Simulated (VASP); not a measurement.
CaZrN2:

```xyz
4
Lattice="3.3760 0.0000 0.0000 0.0000 3.5822 0.0000 0.0000 0.0000 5.3403" Properties=species:S:1:pos:R:3 pbc="T T T"
Ca    1.6880    0.0000    2.6702
Zr    1.6880    1.7911    0.0000
N     1.6880    1.7911    3.2579
N     1.6880    1.7911    2.0825
```

The cell was built by a generator and needn't be a form met in nature.

- Program: VASP 6.6.1
- Task: relaxation of cell and atoms
- Functional: PBE
- Potentials or basis: VASP PAW PBE potentials, release 64 (Ca_sv, Zr_sv, N)
- Cutoff: 520 eV
- k mesh: 5 × 4 × 3
- Occupations: gaussian, width 0.15 eV
- Spin: no spin polarisation

At the start: pressure 51.9 GPa; volume 16.15 Å³/atom.

Q: Where does the relaxation end?

A: Over 24 steps the energy falls by 1253.2 meV/atom and the volume is 20.04 Å³/atom (+24.1 %); space group Pmmm (No. 47, to 0.05 Å).

Step by step:
| step | energy change (eV) | largest force (eV/Å) | pressure (GPa) | volume (Å³) |
| --- | --- | --- | --- | --- |
| 1 | 0.0000 | 11.4615 | 51.94 | 64.58 |
| 2 | 3.7992 | 4.5794 | -6.55 | 119.82 |
| 3 | 0.1122 | 2.8308 | -7.74 | 103.42 |
| 4 | -1.6455 | 3.1642 | -8.12 | 93.93 |
| 5 | -3.8060 | 3.4839 | 1.13 | 78.76 |
| 6 | -3.8813 | 3.0009 | 5.61 | 75.83 |
| 7 | -3.8871 | 3.2203 | 3.53 | 77.10 |
| 8 | -4.9373 | 1.9028 | -3.23 | 83.06 |
| 9 | -4.9696 | 0.5796 | -3.14 | 84.14 |
| 10 | -4.9701 | 0.8802 | -3.33 | 83.94 |
| 11 | -4.7784 | 5.1147 | 6.23 | 79.74 |
| 12 | -4.9962 | 0.2711 | -1.03 | 82.73 |
| 13 | -5.0096 | 0.1831 | -0.17 | 81.16 |
| 14 | -5.0097 | 0.1411 | -0.16 | 81.28 |
| 15 | -5.0097 | 0.1197 | -0.28 | 81.35 |
| 16 | -5.0097 | 0.1313 | -0.40 | 81.32 |
| 17 | -5.0108 | 0.2323 | -0.04 | 80.77 |
| 18 | -5.0107 | 0.2452 | 0.08 | 80.74 |
| 19 | -5.0114 | 0.2277 | 0.25 | 80.55 |
| 20 | -5.0119 | 0.2117 | 0.10 | 80.27 |
| 21 | -5.0115 | 0.1673 | 0.16 | 79.72 |
| 22 | -5.0119 | 0.1920 | 0.18 | 79.90 |
| 23 | -5.0120 | 0.2081 | 0.21 | 80.09 |
| 24 | -5.0128 | 0.0367 | 0.05 | 80.15 |

Final structure:
```cif
data_structure
_symmetry_space_group_name_H-M 'P 1'
_symmetry_Int_Tables_number 1
_cell_length_a 3.3444
_cell_length_b 4.4403
_cell_length_c 5.3972
_cell_angle_alpha 90.000
_cell_angle_beta 90.000
_cell_angle_gamma 90.000
_cell_volume 80.15
loop_
_atom_site_label
_atom_site_type_symbol
_atom_site_fract_x
_atom_site_fract_y
_atom_site_fract_z
_atom_site_occupancy
Ca1 Ca 0.50000 0.00000 0.50000 1
Zr1 Zr 0.50000 0.50000 0.00000 1
N1 N 0.50000 0.50000 0.62019 1
N2 N 0.50000 0.50000 0.37981 1
```

Caveat: the k mesh is coarse (spacing up to 0.44 Å⁻¹), so the values aren't converged; the standard files for N, O and F lose accuracy on very short bonds; the volume moved by over 15 % at a fixed basis, so the end points are rough.

Run time: the PBE cell relaxation behind this (4 atoms in its input) took 2.1 min (wall time) on 2 MPI ranks of Intel Xeon Platinum 8488C (Sapphire Rapids). Launch command: `mpirun -np 2 vasp_std > vasp.out`. The host was shared, so the time is rough.
